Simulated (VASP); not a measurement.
A convergence study with VASP on HgTe (zinc blende): a few settings are varied, all else stays as given below, so the limit is that of these other settings. The cell's lengths are 1 % over those of the tabulated start and one atom is moved, so it is off equilibrium.

```yaml
crystal:
  lattice:
    - [0.00000, 3.26230, 3.26230]
    - [3.26230, 0.00000, 3.26230]
    - [3.26230, 3.26230, 0.00000]
  atoms:
    - { symbol: Hg, position: [0.00000, 0.00000, 0.00000] }
    - { symbol: Te, position: [0.24071, 0.25929, 0.25929] }
```

These are PBE GGA, VASP's PBE PAW potentials (set 64) (plane waves; VASP 6.6.1) values and carry that method's errors. The last row used: 900 eV cut-off, 6×6×6 Γ-centred mesh, Gaussian smearing of 0.050 eV, potentials Hg Te_GW.

Unless said otherwise, spin-orbit coupling is left out, though it shifts the bands of the heavy elements here. Energies of different potentials or hybrids have different zeros.

| setting | E (eV/atom) | pressure (GPa) | largest force (eV/Å) | plane waves |
|---|---|---|---|---|
| ENCUT = 300, POTCAR Hg Te | -1.8011 | 2.22 | 0.215 | 869 |
| ENCUT = 400, POTCAR Hg Te | -1.8017 | 2.46 | 0.215 | 1283 |
| ENCUT = 520, POTCAR Hg Te | -1.8018 | 2.47 | 0.215 | 1893 |
| ENCUT = 700, POTCAR Hg Te | -1.8018 | 2.50 | 0.215 | 2954 |
| ENCUT = 900, POTCAR Hg Te | -1.8018 | 2.50 | 0.215 | 4279 |
| ENCUT = 300, POTCAR Hg Te_GW | ? | ? | 0.213 | 869 |
| ENCUT = 400, POTCAR Hg Te_GW | -1.8054 | ? | 0.213 | 1283 |
| ENCUT = 520, POTCAR Hg Te_GW | -1.8054 | 2.42 | 0.213 | 1893 |
| ENCUT = 700, POTCAR Hg Te_GW | -1.8054 | 2.45 | 0.213 | 2954 |
| ENCUT = 900, POTCAR Hg Te_GW | -1.8056 | 2.45 | 0.213 | 4279 |

Problem. What belongs in the gaps?

Solution. 
- ENCUT = 400, POTCAR Hg Te_GW, pressure (GPa): 2.41
- ENCUT = 300, POTCAR Hg Te_GW, E (eV/atom): -1.8048
- ENCUT = 300, POTCAR Hg Te_GW, pressure (GPa): 2.16

Left out are rungs that failed or repeat a setting and relaxations that didn't move; long series are thinned to 24 rows.

The compound is HgTe in the zinc blende structure. The cell was not relaxed at this level, it is distorted from the ideal structure.
